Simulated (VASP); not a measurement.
Method: PBEsol GGA, VASP's PBE PAW potentials (set 64) (plane waves; VASP).

VASP input:

File KPOINTS:
```
Automatic mesh
0
Gamma
3 3 4
0 0 0
```

**INCAR**
```
SYSTEM = Mn3Sn
PREC = Accurate
ENCUT = 300
EDIFF = 1E-6
NELM = 100
ALGO = Normal
LREAL = .FALSE.
LASPH = .TRUE.
ISMEAR = 1
SIGMA = 0.2
GGA = PS
LMAXMIX = 4
LWAVE = .FALSE.
LCHARG = .FALSE.
ISIF = 3
ISPIN = 2
LORBIT = 11
IBRION = 2
NSW = 50
EDIFFG = -0.01
```

**POSCAR**
```
Mn3Sn
1
    5.5754150000     0.0000000000     0.0000000000
   -2.7877080000     4.8284510000     0.0000000000
    0.0000000000     0.0000000000     4.4900130000
Mn Sn
6 2
Direct
  0.8380700000   0.6761400000   0.7500000000
  0.1619300000   0.3238600000   0.2500000000
  0.1619300000   0.8380700000   0.2500000000
  0.8380700000   0.1619300000   0.7500000000
  0.3238600000   0.1619300000   0.7500000000
  0.6761400000   0.8380700000   0.2500000000
  0.6666670000   0.3333330000   0.2500000000
  0.3333330000   0.6666670000   0.7500000000
```

POTCAR, in this order: Mn_pv Sn_d (PBE.64 set). Program: vasp_std. The INCAR's line for the spin-polarised start is left out here.

Output of the run:

### OSZICAR
```
...
DAV:   8    -0.655975427490E+02   -0.43691E-05   -0.72106E-05  2916   0.740E-02    0.179E-02
DAV:   9    -0.655975440161E+02   -0.12670E-05   -0.38598E-06  2720   0.183E-02    0.823E-03
DAV:  10    -0.655975453711E+02   -0.13550E-05   -0.71624E-07  1359   0.549E-03    0.309E-03
DAV:  11    -0.655975459721E+02   -0.60102E-06   -0.28177E-07  1350   0.483E-03
   7 F= -.65597546E+02 E0= -.65610541E+02  d E =-.934933E-01  mag=     9.7747
       N       E                     dE             d eps       ncg     rms          rms(c)
DAV:   1    -0.647736372372E+02    0.82391E+00   -0.94535E+01  3497   0.161E+02    0.121E+01
DAV:   2    -0.659014453387E+02   -0.11278E+01   -0.31094E+01  2870   0.315E+01    0.464E+00
DAV:   3    -0.658363197249E+02    0.65126E-01   -0.13113E+00  2911   0.858E+00    0.273E+00
DAV:   4    -0.657814785507E+02    0.54841E-01   -0.16938E-01  3498   0.292E+00    0.159E+00
DAV:   5    -0.657715265196E+02    0.99520E-02   -0.22465E-02  3595   0.117E+00    0.589E-01
DAV:   6    -0.657705985999E+02    0.92792E-03   -0.50048E-03  2826   0.465E-01    0.227E-01
DAV:   7    -0.657704089434E+02    0.18966E-03   -0.50168E-04  3219   0.163E-01    0.546E-02
DAV:   8    -0.657704157694E+02   -0.68259E-05   -0.68862E-05  2788   0.581E-02    0.236E-02
DAV:   9    -0.657704176541E+02   -0.18847E-05   -0.74287E-06  3044   0.220E-02    0.112E-02
DAV:  10    -0.657704194067E+02   -0.17526E-05   -0.11698E-06  1567   0.861E-03    0.482E-03
DAV:  11    -0.657704198193E+02   -0.41254E-06   -0.24427E-07  1350   0.302E-03
   8 F= -.65770420E+02 E0= -.65779712E+02  d E =-.172874E+00  mag=     9.8639
       N       E                     dE             d eps       ncg     rms          rms(c)
DAV:   1    -0.657643057227E+02    0.61137E-02   -0.96201E-01  3638   0.165E+01    0.122E+00
DAV:   2    -0.657727485131E+02   -0.84428E-02   -0.29167E-01  2880   0.317E+00    0.455E-01
DAV:   3    -0.657723057143E+02    0.44280E-03   -0.13526E-02  2875   0.901E-01    0.259E-01
DAV:   4    -0.657718105536E+02    0.49516E-03   -0.18884E-03  3534   0.301E-01    0.166E-01
DAV:   5    -0.657717399811E+02    0.70573E-04   -0.19624E-04  3597   0.990E-02    0.469E-02
DAV:   6    -0.657717260410E+02    0.13940E-04   -0.74705E-05  2787   0.624E-02    0.232E-02
DAV:   7    -0.657717242686E+02    0.17724E-05   -0.61527E-06  2620   0.189E-02    0.474E-03
DAV:   8    -0.657717248340E+02   -0.56543E-06   -0.62027E-07  1482   0.546E-03
   9 F= -.65771725E+02 E0= -.65780149E+02  d E =-.174179E+00  mag=     9.8580
       N       E                     dE             d eps       ncg     rms          rms(c)
DAV:   1    -0.659694757420E+02   -0.19775E+00   -0.40140E+00  2877   0.116E+01    0.336E+00
DAV:   2    -0.658273686529E+02    0.14211E+00   -0.53515E-01  2838   0.556E+00    0.184E+00
DAV:   3    -0.657952627582E+02    0.32106E-01   -0.77176E-02  2880   0.209E+00    0.991E-01
DAV:   4    -0.657861387769E+02    0.91240E-02   -0.14418E-02  3263   0.642E-01    0.368E-01
DAV:   5    -0.657855810614E+02    0.55772E-03   -0.26480E-03  2922   0.296E-01    0.123E-01
DAV:   6    -0.657854271507E+02    0.15391E-03   -0.33667E-04  3086   0.131E-01    0.479E-02
DAV:   7    -0.657854237728E+02    0.33779E-05   -0.69134E-05  3283   0.431E-02    0.237E-02
DAV:   8    -0.657854284356E+02   -0.46628E-05   -0.80762E-06  2632   0.144E-02    0.106E-02
DAV:   9    -0.657854294153E+02   -0.97961E-06   -0.71192E-07  1408   0.503E-03
  10 F= -.65785429E+02 E0= -.65794595E+02  d E =-.137046E-01  mag=     9.8925
       N       E                     dE             d eps       ncg     rms          rms(c)
DAV:   1    -0.657881842282E+02   -0.27558E-02   -0.55596E-02  2875   0.136E+00    0.400E-01
DAV:   2    -0.657861793058E+02    0.20049E-02   -0.72350E-03  2832   0.674E-01    0.219E-01
DAV:   3    -0.657857565968E+02    0.42271E-03   -0.11017E-03  2869   0.255E-01    0.116E-01
DAV:   4    -0.657856324248E+02    0.12417E-03   -0.19963E-04  3324   0.752E-02    0.433E-02
DAV:   5    -0.657856231494E+02    0.92754E-05   -0.37094E-05  2965   0.335E-02    0.143E-02
DAV:   6    -0.657856206955E+02    0.24539E-05   -0.45355E-06  2528   0.157E-02    0.516E-03
DAV:   7    -0.657856210983E+02   -0.40283E-06   -0.97860E-07  1570   0.515E-03
  11 F= -.65785621E+02 E0= -.65794788E+02  d E =-.138963E-01  mag=     9.8965
       N       E                     dE             d eps       ncg     rms          rms(c)
DAV:   1    -0.658360761475E+02   -0.50455E-01   -0.10111E+00  2936   0.106E+01    0.213E+00
DAV:   2    -0.657987336919E+02    0.37342E-01   -0.31787E-01  2832   0.401E+00    0.113E+00
DAV:   3    -0.657891718579E+02    0.95618E-02   -0.33181E-02  2953   0.146E+00    0.474E-01
DAV:   4    -0.657876013153E+02    0.15705E-02   -0.35449E-03  3397   0.349E-01    0.214E-01
DAV:   5    -0.657872568443E+02    0.34447E-03   -0.70838E-04  3433   0.177E-01    0.721E-02
DAV:   6    -0.657872074711E+02    0.49373E-04   -0.22714E-04  2718   0.101E-01    0.254E-02
DAV:   7    -0.657872063932E+02    0.10779E-05   -0.15912E-05  3147   0.234E-02    0.705E-03
DAV:   8    -0.657872056777E+02    0.71548E-06   -0.12442E-06  1781   0.867E-03
  12 F= -.65787206E+02 E0= -.65793663E+02  d E =-.158458E-02  mag=     9.7056
       N       E                     dE             d eps       ncg     rms          rms(c)
DAV:   1    -0.657872534512E+02   -0.47058E-04   -0.93325E-04  2936   0.324E-01    0.645E-02
DAV:   2    -0.657872170072E+02    0.36444E-04   -0.29428E-04  2848   0.122E-01    0.341E-02
DAV:   3    -0.657872098003E+02    0.72069E-05   -0.30571E-05  2950   0.443E-02    0.144E-02
DAV:   4    -0.657872082409E+02    0.15594E-05   -0.30147E-06  2197   0.107E-02    0.647E-03
DAV:   5    -0.657872077579E+02    0.48303E-06   -0.77184E-07  1364   0.583E-03
  13 F= -.65787208E+02 E0= -.65793760E+02  d E =-.158666E-02  mag=     9.7123
       N       E                     dE             d eps       ncg     rms          rms(c)
DAV:   1    -0.657840841319E+02    0.31241E-02   -0.12865E-01  3714   0.626E+00    0.254E-01
DAV:   2    -0.657876230576E+02   -0.35389E-02   -0.37625E-02  2861   0.897E-01    0.120E-01
DAV:   3    -0.657877097344E+02   -0.86677E-04   -0.10502E-03  2900   0.186E-01    0.637E-02
DAV:   4    -0.657876972036E+02    0.12531E-04   -0.77966E-05  3579   0.532E-02    0.427E-02
DAV:   5    -0.657876935334E+02    0.36702E-05   -0.98034E-06  3182   0.357E-02    0.162E-02
DAV:   6    -0.657876938125E+02   -0.27912E-06   -0.35351E-06  2501   0.110E-02
  14 F= -.65787694E+02 E0= -.65793498E+02  d E =-.486055E-03  mag=     9.6707
       N       E                     dE             d eps       ncg     rms          rms(c)
DAV:   1    -0.657755763875E+02    0.12117E-01   -0.44045E-01  3706   0.116E+01    0.469E-01
DAV:   2    -0.657877850500E+02   -0.12209E-01   -0.12964E-01  2877   0.166E+00    0.224E-01
DAV:   3    -0.657880889845E+02   -0.30393E-03   -0.35759E-03  2900   0.343E-01    0.120E-01
DAV:   4    -0.657880459699E+02    0.43015E-04   -0.26613E-04  3595   0.990E-02    0.804E-02
DAV:   5    -0.657880357404E+02    0.10230E-04   -0.36922E-05  3563   0.667E-02    0.310E-02
DAV:   6    -0.657880367761E+02   -0.10357E-05   -0.11971E-05  2969   0.200E-02    0.110E-02
DAV:   7    -0.657880374110E+02   -0.63494E-06   -0.84278E-07  1522   0.618E-03
  15 F= -.65788037E+02 E0= -.65792333E+02  d E =-.829653E-03  mag=     9.5822
       N       E                     dE             d eps       ncg     rms          rms(c)
DAV:   1    -0.657882355586E+02   -0.19878E-03   -0.45027E-02  3639   0.266E+00    0.280E-01
DAV:   2    -0.657883625380E+02   -0.12698E-03   -0.11290E-02  2817   0.672E-01    0.132E-01
DAV:   3    -0.657881362440E+02    0.22629E-03   -0.57285E-04  3213   0.152E-01    0.657E-02
DAV:   4    -0.657881181424E+02    0.18102E-04   -0.10520E-04  3036   0.596E-02    0.253E-02
DAV:   5    -0.657881153840E+02    0.27584E-05   -0.11579E-05  2774   0.224E-02    0.125E-02
DAV:   6    -0.657881154668E+02   -0.82746E-07   -0.13015E-06  1704   0.884E-03
  16 F= -.65788115E+02 E0= -.65791793E+02  d E =-.780558E-04  mag=     9.5333
```

**OUTCAR**
```
------------------------ aborting loop because EDIFF is reached ----------------------------------------
  FORCE on cell =-STRESS in cart. coord.  units (eV):
  Direction    XX          YY          ZZ          XY          YZ          ZX
  --------------------------------------------------------------------------------------
  Total        0.0221969      0.0221969     -0.0248925     -0.0000000      0.0000000     -0.0000000
  in kB        0.3374956      0.3374956     -0.3784822     -0.0000000      0.0000000     -0.0000000
  external PRESSURE =       0.0988364 kB  Pullay stress =       0.0000000 kB
  volume of cell :      105.37
      direct lattice vectors                 reciprocal lattice vectors
     5.361392984  0.000000024  0.000000000     0.186518690  0.107686635 -0.000000000
    -2.680696952  4.643102488  0.000000000    -0.000000001  0.215373234 -0.000000000
     0.000000000  0.000000000  4.232999492    -0.000000000 -0.000000000  0.236239102
 POSITION                                       TOTAL-FORCE (eV/Angst)
 -----------------------------------------------------------------------------------
      2.68070      3.24270      3.17475        -0.000000      0.000648      0.000000
     -0.00000      1.40040      1.05825         0.000000     -0.000648      0.000000
     -1.46791      3.94290      1.05825        -0.000561      0.000324     -0.000000
      4.14861      0.70020      3.17475         0.000561     -0.000324     -0.000000
      1.21278      0.70020      3.17475        -0.000561     -0.000324     -0.000000
      1.46791      3.94290      1.05825         0.000561      0.000324      0.000000
      2.68070      1.54770      1.05825         0.000000      0.000000      0.000000
     -0.00000      3.09540      3.17475        -0.000000     -0.000000      0.000000
 -----------------------------------------------------------------------------------
    total drift:                                0.000800     -0.000462      0.001320
  FREE ENERGIE OF THE ION-ELECTRON SYSTEM (eV)
  ---------------------------------------------------
  free  energy   TOTEN  =       -65.7881154668 eV

  energy  without entropy=      -65.7991471450  energy(sigma->0) =      -65.79179269

 total charge

# of ion       s       p       d       tot
------------------------------------------
    1        0.358   6.322   5.192  11.873
    2        0.358   6.322   5.192  11.873
    3        0.358   6.322   5.192  11.873
    4        0.358   6.322   5.192  11.873
    5        0.358   6.322   5.192  11.873
    6        0.358   6.322   5.192  11.873
    7        1.086   1.468  10.096  12.650
    8        1.086   1.468  10.096  12.650
--------------------------------------------------
tot          4.323  40.871  51.341  96.535

 magnetization (x)

# of ion       s       p       d       tot
------------------------------------------
    1       -0.001   0.000   1.584   1.583
    2       -0.001   0.000   1.584   1.583
    3       -0.001   0.000   1.584   1.583
    4       -0.001   0.000   1.584   1.583
    5       -0.001   0.000   1.584   1.583
    6       -0.001   0.000   1.584   1.583
    7       -0.021  -0.105   0.034  -0.093
    8       -0.021  -0.105   0.034  -0.093
--------------------------------------------------
tot         -0.050  -0.209   9.569   9.310

 reached required accuracy - stopping structural energy minimisation
```
(Selected blocks of OUTCAR.)

CONTCAR:
```
Mn3Sn
   1.00000000000000
     5.3613929840605081    0.0000000240692002    0.0000000000000000
    -2.6806969519923443    4.6431024884365568    0.0000000000000000
     0.0000000000000000    0.0000000000000000    4.2329994920918494
  Mn              Sn
     6     2
Direct
     0.8491956238351915    0.6983912475770498    0.7500000000000000
     0.1508043761648084    0.3016087524229503    0.2500000000000000
     0.1508043762157780    0.8491956237418652    0.2500000000000000
     0.8491956237842222    0.1508043762581348    0.7500000000000000
     0.3016087523805935    0.1508043761648084    0.7500000000000000
     0.6983912476194069    0.8491956238351915    0.2500000000000000
     0.6666669999999968    0.3333330000000032    0.2500000000000000
     0.3333330000000032    0.6666669999999968    0.7500000000000000
```

At this cut-off the stress carries a Pulay error, which pulls relaxed volumes low. Energy and stress use the plane-wave basis of the starting cell. The run has a spin-polarised start. The Mn moments end parallel, at 1.58 μB each, whereas real Mn3Sn is a noncollinear antiferromagnet with triangular order and larger moments. Other spin orders were not tried in this run. The net moment and the relaxed cell belong to the ferromagnetic state, not to the known magnetic order.

The structure comes from a computed database's Mn3Sn entry; how it stands against other phases isn't given here. This run relaxes it. Symmetry was kept, so distortions that lower it aren't found. The k-mesh is coarse (spacing up to 0.45 per Å, 2π included), so the numbers may not be converged in it. The run is one of a series of settings (EDIFFG = -0.01, IBRION = 2, ISIF = 3, NSW = 50 against the base run), some of them coarse on purpose.
